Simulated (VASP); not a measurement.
Given:

```xyz
2
Lattice="3.7680 0.0000 0.0000 0.0000 3.7680 0.0000 0.0000 0.0000 3.7680" Properties=species:S:1:pos:R:3 pbc="T T T"
Tl     0.0000     0.0000     0.0000
Cl     1.8840     1.8840     1.8840
```

The numbers are results of LDA (Ceperley-Alder, Perdew-Zunger), VASP's LDA PAW potentials (set 64) (plane waves; VASP), not measurements. Run with 520 eV cut-off, 7×7×7 Γ-centred mesh, Gaussian smearing of 0.050 eV, potentials Tl_d Cl.

**Question.** Give the stress tensor in GPa (positive for a compressed cell).

**Answer.** 
```
-1.95   0.00   0.00
 0.00  -1.95   0.00
 0.00   0.00  -1.95
```
The pressure is its mean diagonal, -1.95 GPa.

The compound is TlCl in the CsCl type structure. This cell is one point of a volume scan, at 1.06 of the reference volume.
